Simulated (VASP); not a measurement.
Computed with r2SCAN meta-GGA, VASP's PBE PAW potentials (set 64) (plane waves; VASP).

VASP ran on this input.

**KPOINTS**
```
kpoints
0
Gamma
3 3 3
```

**INCAR**
```
LREAL = .FALSE.   ! projection in real space or not
PREC = Accurate
ENCUT = 400
ALGO = Normal
LASPH = .TRUE.   ! aspherical one-centre terms
LWAVE = .FALSE.
NSW = 60
SYSTEM = CsSnI3
METAGGA = R2SCAN
IBRION = 2
EDIFFG = -0.02   ! ionic stop
LMIXTAU = .TRUE.
ISIF = 3
EDIFF = 1E-6
NELM = 100   ! most electronic steps
LCHARG = .FALSE.
SIGMA = 0.05   ! width (eV)
LMAXMIX = 4
ISMEAR = 0
```

### POSCAR
```
CsSnI3
1.0
  6.2403310188   0.0000000000   0.0000000000
  0.0000000000   6.2403310188   0.0000000000
  0.0000000000   0.0000000000   6.2403310188
Cs Sn I
1 1 3
Cart
  0.0000000000   0.0000000000   0.0000000000
  3.1201655094   3.1201655094   3.1201655094
  3.1201655094   0.0000000000   3.1201655094
  0.0000000000   3.1201655094   3.1201655094
  3.1201655094   3.1201655094   0.0000000000
```

POTCAR, in this order: Cs_sv Sn_d I (PBE.64 set). Program: vasp_std.

The run wrote:

**OUTCAR**
```
 ion  position               nearest neighbor table
   1  0.000  0.000  0.000-
   2  0.500  0.500  0.500-   3 3.12   4 3.12   5 3.12   5 3.12   3 3.12   4 3.12
   3  0.500  0.000  0.500-   2 3.12   2 3.12
   4  0.000  0.500  0.500-   2 3.12   2 3.12
   5  0.500  0.500  0.000-   2 3.12   2 3.12
  LATTYP: Found a simple cubic cell.
 ALAT       =     6.2403310188
 Subroutine PRICEL returns:
 Original cell was already a primitive cell.
 Subroutine GETGRP returns: Found 48 space group operations
The static configuration has the point symmetry O_h .
The dynamic configuration has the point symmetry O_h .
 Subroutine INISYM returns: Found 48 space group operations
 Subroutine IBZKPT returns following result:
 Found      4 irreducible k-points:

 Following reciprocal coordinates:
            Coordinates               Weight
  0.000000  0.000000  0.000000      1.000000
  0.333333  0.000000  0.000000      6.000000
  0.333333  0.333333  0.000000     12.000000
  0.333333  0.333333  0.333333      8.000000
   k-points           NKPTS =      4   k-points in BZ     NKDIM =      4   number of bands    NBANDS=     26
   number of dos      NEDOS =    301   number of ions     NIONS =      5
   total plane-waves  NPLWV =  74088
   dimension x,y,z NGX =    42 NGY =   42 NGZ =   42
   dimension x,y,z NGXF=    84 NGYF=   84 NGZF=   84
   ions per type =               1   1   3
   PREC   = accura    normal or accurate (medium, high low for compatibility)
   ISTART =      0    job   : 0-new  1-cont  2-samecut
   ICHARG =      2    charge: 1-file 2-atom 10-const
   ISPIN  =      1    spin polarized calculation?
   LNONCOLLINEAR =      F non collinear calculations
   LSORBIT =      F    spin-orbit coupling
   INIWAV =      1    electr: 0-lowe 1-rand  2-diag
   ENCUT  =  400.0 eV  29.40 Ry    5.42 a.u.  10.18 10.18 10.18*2*pi/ulx,y,z
   NELM   =    100;   NELMIN=  2; NELMDL= -5     # of ELM steps
   EDIFF  = 0.1E-05   stopping-criterion for ELM
   LREAL  =      F    real-space projection
...
```

**OSZICAR**
```
       N       E                     dE             d eps       ncg     rms          rms(c)
DAV:   1     0.205388154478E+03    0.20539E+03   -0.16411E+04   208   0.129E+03
DAV:   2    -0.997180203342E+02   -0.30511E+03   -0.29951E+03   262   0.291E+02
DAV:   3    -0.135438105465E+03   -0.35720E+02   -0.35625E+02   250   0.115E+02
DAV:   4    -0.136594265536E+03   -0.11562E+01   -0.11546E+01   264   0.248E+01
DAV:   5    -0.136634205369E+03   -0.39940E-01   -0.39936E-01   326   0.428E+00    0.481E+00
DAV:   6    -0.132557267775E+03    0.40769E+01   -0.12883E+00   220   0.116E+01    0.398E+00
DAV:   7    -0.127266801261E+03    0.52905E+01   -0.16644E+00   220   0.707E+00    0.139E+00
DAV:   8    -0.128234828751E+03   -0.96803E+00   -0.47823E-01   240   0.397E+00    0.416E-01
DAV:   9    -0.128825035799E+03   -0.59021E+00   -0.24758E-01   212   0.305E+00    0.539E-01
DAV:  10    -0.128931206476E+03   -0.10617E+00   -0.22796E-01   208   0.417E+00    0.407E-01
DAV:  11    -0.128774491621E+03    0.15671E+00   -0.13475E-01   208   0.317E+00    0.183E-01
DAV:  12    -0.128836166882E+03   -0.61675E-01   -0.89151E-02   208   0.239E+00    0.262E-01
DAV:  13    -0.128839420200E+03   -0.32533E-02   -0.61855E-03   216   0.614E-01    0.131E-01
DAV:  14    -0.128874891874E+03   -0.35472E-01   -0.14460E-02   214   0.957E-01    0.538E-02
DAV:  15    -0.128874752719E+03    0.13916E-03   -0.69891E-03   212   0.704E-01    0.418E-02
DAV:  16    -0.128872878792E+03    0.18739E-02   -0.74256E-03   210   0.667E-01    0.724E-02
DAV:  17    -0.128876754052E+03   -0.38753E-02   -0.15782E-03   212   0.326E-01    0.501E-02
DAV:  18    -0.128877263577E+03   -0.50953E-03   -0.53347E-04   224   0.198E-01    0.389E-02
DAV:  19    -0.128877271722E+03   -0.81450E-05   -0.97727E-05   252   0.766E-02    0.456E-02
DAV:  20    -0.128877217557E+03    0.54165E-04   -0.88578E-06   218   0.251E-02    0.539E-02
DAV:  21    -0.128877265147E+03   -0.47590E-04   -0.68084E-06   198   0.226E-02    0.440E-02
DAV:  22    -0.128877313871E+03   -0.48723E-04   -0.10615E-04   216   0.962E-02    0.732E-03
DAV:  23    -0.128877330262E+03   -0.16391E-04   -0.15380E-05   214   0.309E-02    0.136E-02
DAV:  24    -0.128877334798E+03   -0.45357E-05   -0.23829E-06   164   0.169E-02    0.525E-03
DAV:  25    -0.128877336741E+03   -0.19431E-05   -0.13499E-06   138   0.113E-02    0.157E-03
DAV:  26    -0.128877337309E+03   -0.56767E-06   -0.64662E-07   136   0.569E-03
   1 F= -.12887734E+03 E0= -.12887734E+03  d E =-.128877E+03
       N       E                     dE             d eps       ncg     rms          rms(c)
DAV:   1    -0.129014375591E+03   -0.13704E+00   -0.30737E+00   242   0.155E+01    0.216E+00
DAV:   2    -0.128915878661E+03    0.98497E-01   -0.17418E-01   228   0.400E+00    0.892E-01
DAV:   3    -0.128886850522E+03    0.29028E-01   -0.89250E-02   266   0.250E+00    0.402E-01
DAV:   4    -0.128887630098E+03   -0.77958E-03   -0.96931E-03   212   0.700E-01    0.225E-01
DAV:   5    -0.128885416266E+03    0.22138E-02   -0.95435E-03   208   0.709E-01    0.127E-01
DAV:   6    -0.128888362757E+03   -0.29465E-02   -0.48274E-03   212   0.515E-01    0.388E-02
DAV:   7    -0.128888462339E+03   -0.99582E-04   -0.31572E-04   210   0.142E-01    0.111E-02
DAV:   8    -0.128888513167E+03   -0.50828E-04   -0.86866E-05   216   0.760E-02    0.979E-03
DAV:   9    -0.128888523426E+03   -0.10259E-04   -0.10348E-05   216   0.250E-02    0.333E-03
DAV:  10    -0.128888523151E+03    0.27509E-06   -0.70161E-06   196   0.207E-02
   2 F= -.12888852E+03 E0= -.12888852E+03  d E =-.111858E-01
       N       E                     dE             d eps       ncg     rms          rms(c)
DAV:   1    -0.128899863645E+03   -0.11340E-01   -0.26342E-01   242   0.463E+00    0.623E-01
DAV:   2    -0.128891588398E+03    0.82752E-02   -0.14640E-02   230   0.116E+00    0.260E-01
DAV:   3    -0.128889080223E+03    0.25082E-02   -0.76226E-03   264   0.737E-01    0.114E-01
DAV:   4    -0.128889218895E+03   -0.13867E-03   -0.81453E-04   214   0.204E-01    0.651E-02
DAV:   5    -0.128888966792E+03    0.25210E-03   -0.79936E-04   210   0.206E-01    0.373E-02
DAV:   6    -0.128889282053E+03   -0.31526E-03   -0.43034E-04   212   0.153E-01    0.113E-02
DAV:   7    -0.128889290441E+03   -0.83876E-05   -0.24472E-05   212   0.396E-02    0.350E-03
DAV:   8    -0.128889293469E+03   -0.30282E-05   -0.76296E-06   216   0.229E-02    0.309E-03
DAV:   9    -0.128889294495E+03   -0.10255E-05   -0.12767E-06   152   0.918E-03    0.108E-03
DAV:  10    -0.128889294387E+03    0.10788E-06   -0.66438E-07   136   0.685E-03
   3 F= -.12888929E+03 E0= -.12888929E+03  d E =-.119571E-01
```

**OUTCAR**
```
------------------------ aborting loop because EDIFF is reached ----------------------------------------
  FORCE on cell =-STRESS in cart. coord.  units (eV):
  Direction    XX          YY          ZZ          XY          YZ          ZX
  --------------------------------------------------------------------------------------
  Total       -0.0234579     -0.0234579     -0.0234579     -0.0000000      0.0000000     -0.0000000
  in kB       -0.1592365     -0.1592365     -0.1592365     -0.0000000      0.0000000     -0.0000000
  external PRESSURE =      -0.1592365 kB  Pullay stress =       0.0000000 kB
  volume of cell :      236.02
      direct lattice vectors                 reciprocal lattice vectors
     6.179961073 -0.000000000  0.000000000     0.161813317  0.000000000 -0.000000000
    -0.000000000  6.179961073 -0.000000000     0.000000000  0.161813317  0.000000000
     0.000000000 -0.000000000  6.179961073    -0.000000000  0.000000000  0.161813317
 POSITION                                       TOTAL-FORCE (eV/Angst)
 -----------------------------------------------------------------------------------
      0.00000      0.00000      0.00000        -0.000000      0.000000      0.000000
      3.08998      3.08998      3.08998         0.000000     -0.000000      0.000000
      3.08998     -0.00000      3.08998        -0.000000      0.000000      0.000000
      0.00000      3.08998      3.08998         0.000000      0.000000      0.000000
      3.08998      3.08998      0.00000        -0.000000      0.000000      0.000000
 -----------------------------------------------------------------------------------
    total drift:                                0.000000     -0.000000     -0.000000
  FREE ENERGIE OF THE ION-ELECTRON SYSTEM (eV)
  ---------------------------------------------------
  free  energy   TOTEN  =      -128.8892943868 eV

  energy  without entropy=     -128.8892943868  energy(sigma->0) =     -128.88929439

 reached required accuracy - stopping structural energy minimisation
```
(Selected blocks of OUTCAR.)

CONTCAR:
```
CsSnI3
   1.00000000000000
     6.1799610734746375   -0.0000000000000000    0.0000000000000000
    -0.0000000000000000    6.1799610734746375   -0.0000000000000000
     0.0000000000000000   -0.0000000000000000    6.1799610734746375
  Cs              Sn              I
     1     1     3
Direct
     0.0000000000000000    0.0000000000000000    0.0000000000000000
     0.5000000000000000    0.5000000000000000    0.5000000000000000
     0.5000000000000000    0.0000000000000000    0.5000000000000000
     0.0000000000000000    0.5000000000000000    0.5000000000000000
     0.5000000000000000    0.5000000000000000    0.0000000000000000
```

Energy and stress use the plane-wave basis of the starting cell.

The compound is CsSnI3 in the cubic perovskite structure, the ideal cubic form; the compound distorts at low or room temperature. This run relaxes it. Symmetry was kept, so distortions that lower it aren't found. The start is the result of an earlier pass.
